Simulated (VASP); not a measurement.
OSZICAR of a VASP run on TlBr (CsCl type):

OSZICAR:
```
       N       E                     dE             d eps       ncg     rms          rms(c)
DAV:   1     0.958699582526E+02    0.95870E+02   -0.96742E+03  1120   0.118E+03
DAV:   2    -0.264889878155E+01   -0.98519E+02   -0.96141E+02  1396   0.246E+02
DAV:   3    -0.620504105054E+01   -0.35561E+01   -0.35497E+01  1252   0.425E+01
DAV:   4    -0.622453204396E+01   -0.19491E-01   -0.19489E-01  1312   0.379E+00
DAV:   5    -0.622470148671E+01   -0.16944E-03   -0.16944E-03  1312   0.351E-01    0.334E+00
DAV:   6    -0.604138247151E+01    0.18332E+00   -0.33292E-01  1214   0.351E+00    0.194E+00
DAV:   7    -0.602357964265E+01    0.17803E-01   -0.10454E-01  1192   0.172E+00    0.939E-01
DAV:   8    -0.602330649454E+01    0.27315E-03   -0.12860E-02  1186   0.870E-01    0.144E-01
DAV:   9    -0.602311698022E+01    0.18951E-03   -0.97488E-04  1318   0.216E-01    0.561E-02
DAV:  10    -0.602317508103E+01   -0.58101E-04   -0.18151E-04  1186   0.808E-02    0.162E-02
DAV:  11    -0.602316926869E+01    0.58123E-05   -0.30505E-05  1186   0.413E-02    0.506E-03
DAV:  12    -0.602316966396E+01   -0.39527E-06   -0.23544E-06  1210   0.116E-02    0.151E-03
DAV:  13    -0.602316965665E+01    0.73146E-08   -0.11231E-07   800   0.258E-03
   1 F= -.60231697E+01 E0= -.60231697E+01  d E =-.187789E-14
```

Which electronic solver shows in the log?

It is blocked Davidson (ALGO = Normal, or the opening steps of other solvers). The INCAR had ALGO = Normal.

Can the final energy be trusted as converged?

The calculation finished and met its thresholds. It stopped with EDIFF = 1E-7, NELM = 100 (PBEsol GGA, plane waves, VASP's PBE PAW potentials (set 64)).

The compound is TlBr in the CsCl type structure. This cell was strained or had an atom moved on purpose.
